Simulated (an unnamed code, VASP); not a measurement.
# GeCl2 (1T-GeCl2, 1 layer): VASP beside the unnamed code

Aim: how closely do two programs agree when they are given the same cell, functional and k mesh? Of the first pair: The structure shown is the start of the unnamed-code relaxation below; VASP solves that cell, so the two are compared at the walk's first step.

Calculated with the unnamed code; plane waves, with VASP 6.6.1 beside it; PBE.

**1. Starting point**

The cell holds 3 atoms: 2 Cl and 1 Ge. Its edges and angles: a = 3.039 Å, b = 3.039 Å, c = 18.588 Å, α = 90.0°, β = 90.0°, γ = 120.0°. Vacuum lies along c.

**2. The unnamed code: relaxation, PBE**

The unnamed code runs on its default PAW (the set named soft_2) files.

The two programs are compared at the cell with which this relaxation starts, whose forces are those of its first step.

input.yaml

```yaml
crystal:
  lattice:
    - [3.03854, 0.0, 0.0]
    - [-1.51927, 2.6314528304, 0.0]
    - [0.0, 0.0, 18.5883005154]
  atoms:
    - { symbol: Cl, position: [0.6666666667, 0.3333333333, 0.4303782368] }
    - { symbol: Ge, position: [0.0, 0.0, 0.5] }
    - { symbol: Cl, position: [0.3333333333, 0.6666666667, 0.5696217632] }
kpoints:
  mp_grid: { grid: [12, 12, 1] }
hamiltonian:
  xc: pbe
scf:
  occupations: { method: fermi_dirac, width: 0.05 }
  convergence: { dr2_threshold: 1.0e-08 }
efield:
  axis: 3
  dipole_correction: true
  ramp_position: 0.97
  ramp_width: 0.04
relax:
  f_tol: 0.01
  cell: { fix: [c, alpha, beta] }
output:
  write_potential: true
  write_density: true
  volumetric_format: npy
```

Started as:

```bash
$ dft run input.yaml --threads 4 --pin off --max-ram 8192MiB --backend cpu --events-out ev --progress --plain --runs-dir out
```

Numbers of over 12 decimals in the logs are rounded to 6 here.

What it wrote:

```text
Warning: relax.cell: scf.convergence.dr2_threshold = 1e-8 eV is looser than the 3e-10 eV advised for a relaxation that steers and ends on the stress (1e-10 eV for each atom of the cell: 3). What an SCF threshold leaves in a stress goes as its square root, and in the free energy as the threshold itself, and one threshold admits the most on a small cell: [figures from the program's tests cut] Set scf.convergence.dr2_threshold to 3e-10 eV or tighter. The threshold is an SCF's pass mark: one that does not reach it within its budget of iterations ends unconverged, or closes short of it on a stop that the run arms, and scf.convergence.dr2_threshold's page says what that costs each kind of run
Engine: dft, aarch64-unknown-linux-gnu
Pseudopotentials: kind: paw
Pseudopotential: Cl, paw, valence charge 7, recommended cutoff 420 eV (normal), Cl.paw
Pseudopotential: Ge, paw, valence charge 14, recommended cutoff 420 eV (normal), Ge.paw
Functional definition: PBE
  parameter kappa = 0.804
  parameter beta = 0.066725
  exchange = pbe_x(kappa = kappa, mu = beta*pi^2/3)
  correlation = pbe_c(beta = beta)
Crystal: 3 atoms, lattice volume = 148.628 Å³
Basis set: ecut = 420 eV, 2871 PW (Γ), exchange–correlation on 48×48×250 points (8 copies of the dense FFT grid, shifted against one another)
Bands: 18, of which v1, the nominal top of the filled ones, is band 14 counted from 1 (13 counted from 0)
Symmetry: 6 space group operations
k-points: 19 of 144 (time reversal used)
Non-local potential: Cl, projectors of the file, l = 0: 2, l = 1: 2, l = 2: 2
Non-local potential: Ge, projectors of the file, l = 0: 2, l = 1: 2, l = 2: 3, l = 3: 1
PAW form: soft (Blöchl's): semilocal exchange-correlation on the pseudo side does not see the compensation charge
PAW one-centre angular grid: Cl, 110 points (default); XC on 64 Gauss nodes
PAW one-centre angular grid: Ge, 590 points (default); XC on 64 Gauss nodes
Initial density: superposition of atomic densities (neutral atoms: chi_scale 0, normalization atom), corrected by the library's trained network
Initial wavefunctions: pseudopotential atomic-orbital guess
Functional: x = pbe(κ = 0.804, μ = 0.219515), c = pbe(β = 0.066725)
SCF iter   1: F=—  HF=-6449.732860 eV  |F-HF|=—  |Δ(HF+E_count)|=         —  Δρ=5.25e-3  dr2=7.75e-2  ethr=1.77e-3  p=-0.000 e·Å  D=-3.09e-4 V/Å  ΔV_dip=0.01 eV  dr2_dipole=9.16e-7  V_vac-E_F(+/−)=1.34/1.34 eV  ⟨swp⟩=10.1  Hψ=2324  notcnv=0
efield: sawtooth ramp at fractional position 0.9700 (set: `efield.ramp_position`, or a place that a band, a saddle search or an elastic batch's reference lends), width 0.0400; the density the first Hamiltonian is built on has a dipole p = -0.000 e·Å; the dipole correction subtracts the counter field D = -3.09e-4 V/Å, which shifts the + side's vacuum level by +0.01 eV against the − side's; the planar-averaged density in the ramp window peaks in size at 3.5e-5 e/Å³
preconditioner: auto → none  [insulator: Δε(μ)=0.805 eV  Ē_g=19.138 eV  σ=0.050 eV  W_gap=1.00  n_scr=12 (ndim 8)  ℏωp=16.1 eV  f_vac=0.680  D(μ)=0.00/eV (n_scr^D=0)  ε∞_Penn≈1.7]
SCF iter   2: F=—  HF=-6449.717902 eV  |F-HF|=—  |Δ(HF+E_count)|=   1.50e-2  Δρ=3.51e-3  dr2=3.25e-2  ethr=2.77e-4  p=0.000 e·Å  D=4.38e-4 V/Å  ΔV_dip=-0.01 eV  dr2_dipole=1.29e-5  V_vac-E_F(+/−)=2.09/2.10 eV  ⟨swp⟩=4.0  Hψ=1022  notcnv=0
SCF iter   3: F=—  HF=-6449.711127 eV  |F-HF|=—  |Δ(HF+E_count)|=   6.78e-3  Δρ=1.88e-3  dr2=3.63e-3  ethr=1.16e-4  p=-0.001 e·Å  D=-1.35e-3 V/Å  ΔV_dip=0.03 eV  dr2_dipole=7.83e-5  V_vac-E_F(+/−)=1.88/1.86 eV  ⟨swp⟩=2.5  Hψ=536  notcnv=0
SCF iter   4: F=—  HF=-6449.711931 eV  |F-HF|=—  |Δ(HF+E_count)|=   8.04e-4  Δρ=9.29e-4  dr2=7.59e-3  ethr=1.30e-5  p=0.005 e·Å  D=6.43e-3 V/Å  ΔV_dip=-0.12 eV  dr2_dipole=1.96e-3  V_vac-E_F(+/−)=1.92/2.04 eV  ⟨swp⟩=3.5  Hψ=760  notcnv=0  recentre
SCF iter   5: F=—  HF=-6449.711669 eV  |F-HF|=—  |Δ(HF+E_count)|=   2.62e-4  Δρ=7.59e-4  dr2=5.07e-3  ethr=1.30e-5  p=-0.004 e·Å  D=-5.34e-3 V/Å  ΔV_dip=0.10 eV  dr2_dipole=1.32e-3  V_vac-E_F(+/−)=2.04/1.94 eV  ⟨swp⟩=2.3  Hψ=511  notcnv=0
SCF iter   6: F=—  HF=-6449.711231 eV  |F-HF|=—  |Δ(HF+E_count)|=   4.38e-4  Δρ=1.24e-4  dr2=2.16e-5  ethr=1.30e-5  p=-0.000 e·Å  D=-2.19e-4 V/Å  ΔV_dip=0.00 eV  dr2_dipole=1.98e-6  V_vac-E_F(+/−)=2.02/2.01 eV  ⟨swp⟩=1.9  Hψ=416  notcnv=0
SCF iter   7: F=—  HF=-6449.711228 eV  |F-HF|=—  |Δ(HF+E_count)|=   3.00e-6  Δρ=3.30e-5  dr2=2.94e-6  ethr=7.72e-8  p=0.000 e·Å  D=9.48e-5 V/Å  ΔV_dip=-0.00 eV  dr2_dipole=1.28e-11  V_vac-E_F(+/−)=2.02/2.03 eV  ⟨swp⟩=3.6  Hψ=768  notcnv=0
[...]
Basis set: ecut = 420 eV, 4959 PW (Γ), exchange–correlation on 54×54×250 points (8 copies of the dense FFT grid, shifted against one another)
iter 1 solved again at ethr=3.95e-7 eV; its pass at ethr=3.10e-3 eV (dr2=1.11e-4 eV) is discarded
SCF iter   1: F=—  HF=-6456.257328 eV  |F-HF|=—  |Δ(HF+E_count)|=         —  Δρ=8.11e-4  dr2=5.11e-5  ethr=3.95e-7  p=-0.000 e·Å  D=-3.74e-7 V/Å  ΔV_dip=0.00 eV  dr2_dipole=1.71e-9  V_vac-E_F(+/−)=5.66/5.66 eV  ⟨swp⟩=3.1  Hψ=2859  notcnv=0
efield: sawtooth ramp at fractional position 0.9700 (set: `efield.ramp_position`, or a place that a band, a saddle search or an elastic batch's reference lends), width 0.0400; the density the first Hamiltonian is built on has a dipole p = -0.000 e·Å; the dipole correction subtracts the counter field D = -3.74e-7 V/Å, which shifts the + side's vacuum level by +0.00 eV against the − side's; the planar-averaged density in the ramp window peaks in size at 8.3e-6 e/Å³
preconditioner: auto → Resta (q_TF=auto, 1.895 Å⁻¹)  ε∞=1.9  [insulator: Δε(μ)=2.620 eV  Ē_g=10.327 eV  σ=0.050 eV  W_gap=1.00  n_scr=28 (ndim 8)  ℏωp=10.0 eV  f_vac=0.673  D(μ)=0.00/eV (n_scr^D=0)  ε∞_Penn≈1.9  vacuum switching on, ρ_ref=7.7e-3 e/Å³]
SCF iter   2: F=—  HF=-6456.279376 eV  |F-HF|=—  |Δ(HF+E_count)|=   2.20e-2  Δρ=4.08e-4  dr2=1.52e-5  ethr=1.82e-7  p=-0.000 e·Å  D=-1.38e-5 V/Å  ΔV_dip=0.00 eV  dr2_dipole=1.70e-9  V_vac-E_F(+/−)=5.67/5.67 eV  ⟨swp⟩=2.2  Hψ=592  notcnv=0
SCF iter   3: F=—  HF=-6456.287417 eV  |F-HF|=—  |Δ(HF+E_count)|=   8.04e-3  Δρ=1.68e-4  dr2=2.21e-6  ethr=5.44e-8  p=0.000 e·Å  D=1.89e-6 V/Å  ΔV_dip=-0.00 eV  dr2_dipole=2.98e-9  V_vac-E_F(+/−)=5.66/5.66 eV  ⟨swp⟩=2.2  Hψ=584  notcnv=0
SCF iter   4: F=—  HF=-6456.289508 eV  |F-HF|=—  |Δ(HF+E_count)|=   2.09e-3  Δρ=1.57e-5  dr2=1.72e-7  ethr=7.88e-9  p=-0.000 e·Å  D=-3.03e-5 V/Å  ΔV_dip=0.00 eV  dr2_dipole=2.09e-8  V_vac-E_F(+/−)=5.66/5.66 eV  ⟨swp⟩=3.2  Hψ=820  notcnv=0
SCF iter   5: F=—  HF=-6456.289543 eV  |F-HF|=—  |Δ(HF+E_count)|=   3.45e-5  Δρ=6.01e-6  dr2=3.67e-7  ethr=6.15e-10  p=0.000 e·Å  D=3.72e-5 V/Å  ΔV_dip=-0.00 eV  dr2_dipole=7.52e-8  V_vac-E_F(+/−)=5.66/5.66 eV  ⟨swp⟩=2.1  Hψ=620  notcnv=0
SCF iter   6: F=—  HF=-6456.289544 eV  |F-HF|=—  |Δ(HF+E_count)|=   1.03e-6  Δρ=1.81e-6  dr2=2.54e-8  ethr=6.15e-10  p=-0.000 e·Å  D=-1.80e-5 V/Å  ΔV_dip=0.00 eV  dr2_dipole=4.58e-9  V_vac-E_F(+/−)=5.66/5.66 eV  ⟨swp⟩=2.1  Hψ=430  notcnv=0
SCF iter   7: F=-6456.289544 eV  HF=-6456.289544 eV  |F-HF|=1.02e-8  |Δ(HF+E_count)|=   1.97e-8  Δρ=5.29e-7  dr2=1.11e-9  ethr=3.57e-11  p=-0.000 e·Å  D=-7.39e-6 V/Å  ΔV_dip=0.00 eV  dr2_dipole=7.06e-12  V_vac-E_F(+/−)=5.66/5.66 eV  ⟨swp⟩=10.8  Hψ=2288  notcnv=0
SCF 13 converged in 7 iterations: F = -6456.289544 eV  dr2 = 1.11e-9
relax step  13: F+E_penalty+E_count = -6456.28954401 eV  Δ(F+E_penalty+E_count) = -1.064e-3 eV  max|allowed force component| = 9.021e-4 eV/Å  Δτ_max = 0.0000 Å  P = +0.002 GPa  Ω = 249.724 Å³  fix = [c, alpha, beta]  reactions: c +0.002 GPa  stress off target by 2.47e-3 GPa on what of the cell is left free  SCF on the basis re-selected at this cell (its energy is not comparable with the rows above)  (7 SCF iters)
basis re-selected at this cell: Δ(F+E_penalty+E_count) = -1.064e-3 eV, ΔP = +0.004 GPa vs the last step (what re-selecting the basis moved, of the pressure what is left beyond the Pulay correction that the steps carried, after the strain that the cell walked since its last selection, with what the two solves' SCF thresholds leave and, on support functions, any second-order correction that the steps lacked; it is no measure of the basis error at this ecutwfc). The dense FFT grid was sized anew with the basis: this SCF ran on 27×27×125 points, the steps before it on 25×25×125, so part of this shift can come from that change (see relax.cell in the input reference). [rest of the remark cut]
WARN: The input density's exchange-correlation potential varies sharply where the density is thin. Do not read a vacuum level from v_tot or v_xc, or from such a field of the output density. On a cell that repeats whose density bears no net charge and no dipole along the vacuum's axis use v_es (v_loc + v_h of the components); under efield.dipole_correction with no amplitude use v_es + v_field, which holds any external [...]
SCF converged after 7 iterations
Free energy (F): -6456.289544 eV
Harris-Foulkes:  -6456.289544 eV  (|F-HF|=1.02e-8)
Internal energy: -6456.289544 eV  (E = F + TS)
E sigma→0 (E₀):  -6456.289544 eV
Fermi energy:    -2.543080 eV
Dipole field:    D = -0.000004 V/Å  (p = -0.000006 e·Å, saw-weighted, corrected)
Work function:   Φ+ = 5.6632 eV   Φ− = 5.6632 eV
Levels:          The Fermi level and band energies are counted from a zero that moves with the ramp; work functions are not
--- Per-component energies (eV) ---
  E_band       = -441.830560
  E_kinetic    = 428.135763
  E_local      = -13090.605508  (includes V_loc(G=0)·N_el)
  E_nonlocal   = 468.156038
  E_hartree    = 6174.714639
  E_xc         = -288.241773
  E_vxc        = -306.060659  (∫ρ·V_xc dr)
  E_paw        = -3329.785786  (= ΣΔE_a)
  E_vpaw       = -290.885202  (= ΣTr[D̂ρ^β])
  E_aug_tail   = 0.000499  (compensation charges beyond the density's cutoff)
  E_efield     = 0.000000  (sawtooth field / dipole correction)
  E_vefield    = 0.000022  (∫n·V_field dr)
  E_ewald      = 3181.336584
  E_smearing   = -0.000000  (= −TS)
  E_closure    = -0.000000  (closes the sum)
  Σ components = -6456.289544   (vs F -6456.289544, Δ=0.00e0)
--- Forces (eV/Å), atoms counted from 1 ---
  atom   1  Cl     0.00000000     0.00000000    -0.00088095
  atom   2  Ge     0.00000000     0.00000000    -0.00002092
  atom   3  Cl    -0.00000000    -0.00000000     0.00090227
  max |Σ_I F_I| component: 4.04e-7 eV/Å
--- Stress (GPa, compression-positive) ---
        0.002474       0.000000       0.000000
        0.000000       0.002474       0.000000
       -0.000000       0.000000       0.001758
  P = ⅓ Tr σ = 0.0022 GPa (0.022 kbar)
--- Band table (eV; the first three rows and the last of 19) ---
  k-point 0: bands = [... 10 lower, -5.6058, -5.6058, -5.5605, -4.5592, -1.2970, 0.1210, 0.1210, 2.6111]
  k-point 1: bands = [... 10 lower, -5.6949, -5.5515, -5.5240, -4.3716, -1.0870, 0.0597, 0.1941, 2.7356]
  k-point 2: bands = [... 10 lower, -5.9700, -5.5422, -5.4829, -4.1323, -0.6950, 0.1056, 0.3794, 3.0153]
  k-point 18: bands = [... 10 lower, -6.9655, -5.6184, -5.6184, -3.9144, 0.7392, 0.7392, 1.0918, 4.7986]
--- Relaxed structure (11 steps of the walk, 11 accepted, 2 SCFs on fresh bases) ---
  F+E_penalty+E_count = -6456.28954401 eV   max|allowed force component| = 9.021e-4 eV/Å   (the final SCF, on the basis selected at the relaxed cell)
  cell:  # Å, volume = 249.7244 Å³
    - [3.938631, 0, 0]
    - [-1.969316, 3.410955, 0]
    - [0, 0, 18.5883005154]
  atoms:
    - { symbol: Cl, position: [0.666667, 0.333333, 0.420885] }
    - { symbol: Ge, position: [0, 0, 0.500000] }
    - { symbol: Cl, position: [0.333333, 0.666667, 0.579115] }
```

It took 17 s on 4 threads of Arm Neoverse V2, shared host; peak memory 0.51 GiB.

In the SCF lines HF is the Harris–Foulkes energy and dr2 the Hartree energy of the density residual, in eV; the loop may stop once dr2 is under the threshold and the program's other checks hold. Hψ counts applications of the Hamiltonian.

**3. VASP: single point, PBE, start cell, pair 1**

The same cell, functional, mesh and smearing now go to VASP, with its own data sets.

Lines of VASP's logs that name or quote its potential files are left out.

INCAR

```
SYSTEM = GeCl2
PREC = Accurate
ENCUT = 410
EDIFF = 1E-06
NELM = 120
ISMEAR = -1
SIGMA = 0.05
LREAL = .FALSE.
ALGO = Normal
GGA = PE
NBANDS = 20
LORBIT = 11
LWAVE = .FALSE.
LCHARG = .FALSE.
ISIF = 2
LDIPOL = .TRUE.
IDIPOL = 3
DIPOL = 0.5 0.5 0.5
LVHAR = .TRUE.
LASPH = .TRUE.
GGA_COMPAT = .FALSE.
EFERMI = MIDGAP
NELMDL = -8
```

POSCAR

```
GeCl2
1.0
    3.0385400000      0.0000000000      0.0000000000
   -1.5192700000      2.6314530000      0.0000000000
    0.0000000000      0.0000000000     18.5883010000
Cl Ge
2 1
Direct
    0.6666666667      0.3333333333      0.4303782255
    0.3333333333      0.6666666667      0.5696217745
    0.0000000000      0.0000000000      0.4999999731
```

KPOINTS

```
Automatic mesh
0
Gamma
12 12 1
0 0 0
```

The projector-augmented-wave data sets are Cl and Ge_d (PBE family, release 64).

Started as:

```bash
$ mpirun -np 1 vasp_std
```

What it wrote:

```text
[banner, memory and clock lines left out]
running    1 mpi-ranks, on    1 nodes
 distrk:  each k-point on    1 cores,    1 groups
 distr:  one band on    1 cores,    1 groups

 POSCAR found type information on POSCAR ClGe
 POSCAR found :  2 types and       3 ions
 LDA part: xc-table for (Slater+PW92), standard interpolation
 POSCAR, INCAR and KPOINTS ok, starting setup
 FFT: planning ... GRIDC
 FFT: planning ... GRID_SOFT
 FFT: planning ... GRID
 WAVECAR not read
 entering main loop
       N       E                     dE             d eps       ncg     rms          rms(c)
DAV:   1     0.273264928814E+03    0.27326E+03   -0.12101E+04   848   0.158E+03
DAV:   2     0.321164845717E+02   -0.24115E+03   -0.23320E+03  1028   0.447E+02
DAV:   3    -0.268322792042E+01   -0.34800E+02   -0.34544E+02  1024   0.136E+02
DAV:   4    -0.404783898243E+01   -0.13646E+01   -0.13586E+01  1044   0.321E+01
DAV:   5    -0.409663045225E+01   -0.48791E-01   -0.48781E-01  1148   0.537E+00
DAV:   6    -0.409745916634E+01   -0.82871E-03   -0.82867E-03  1180   0.570E-01
DAV:   7    -0.409749243502E+01   -0.33269E-04   -0.33269E-04  1176   0.992E-02
DAV:   8    -0.409749416230E+01   -0.17273E-05   -0.17272E-05  1180   0.208E-02    0.225E+01
DAV:   9    -0.391639635701E+01    0.18110E+00   -0.31410E-01  1024   0.551E+00    0.130E+01
DAV:  10    -0.389457517789E+01    0.21821E-01   -0.28250E-01  1048   0.404E+00    0.109E+00
DAV:  11    -0.388883153022E+01    0.57436E-02   -0.40958E-02   964   0.170E+00    0.313E-01
DAV:  12    -0.388887719752E+01   -0.45667E-04   -0.23175E-03  1052   0.470E-01    0.107E-01
DAV:  13    -0.388884762785E+01    0.29570E-04   -0.26740E-04  1008   0.200E-01    0.251E-02
DAV:  14    -0.388885831963E+01   -0.10692E-04   -0.49632E-05  1108   0.763E-02    0.111E-02
DAV:  15    -0.388887274130E+01   -0.14422E-04   -0.17235E-05   980   0.392E-02    0.652E-03
DAV:  16    -0.388888911879E+01   -0.16377E-04   -0.87390E-06   876   0.133E-02    0.495E-03
DAV:  17    -0.388890655560E+01   -0.17437E-04   -0.58059E-06   840   0.734E-03    0.479E-03
DAV:  18    -0.388891362048E+01   -0.70649E-05   -0.27890E-06   740   0.620E-03    0.719E-04
DAV:  19    -0.388891829893E+01   -0.46784E-05   -0.68512E-07   760   0.273E-03    0.655E-04
DAV:  20    -0.388892065432E+01   -0.23554E-05   -0.27262E-07   740   0.126E-03    0.351E-04
DAV:  21    -0.388892491178E+01   -0.42575E-05   -0.10968E-07   696   0.138E-03    0.280E-04
DAV:  22    -0.388892584946E+01   -0.93768E-06   -0.41591E-08   708   0.605E-04
   1 F= -.38889258E+01 E0= -.38889197E+01  d E =-.122410E-04
```

Hardware: 1 MPI rank of Intel Xeon at 2.60GHz (Ice Lake), shared host.

(Part 1 of 2 ends here.)

[Lines on the potential files, build, host, timing and source positions are cut from VASP's logs without a mark.]

[Logs are printed without paths, hosts, clocks, repeated set-up lines and the standing remarks that a program may print on its own settings, such as how far it seeks lower states.]

[Hosts, paths, dates, database ids (printed as entryN), source tags and the programs' standing remarks are cut or masked in the printed files.]

[VASP runs that did not converge can be left out without a line of their own.]
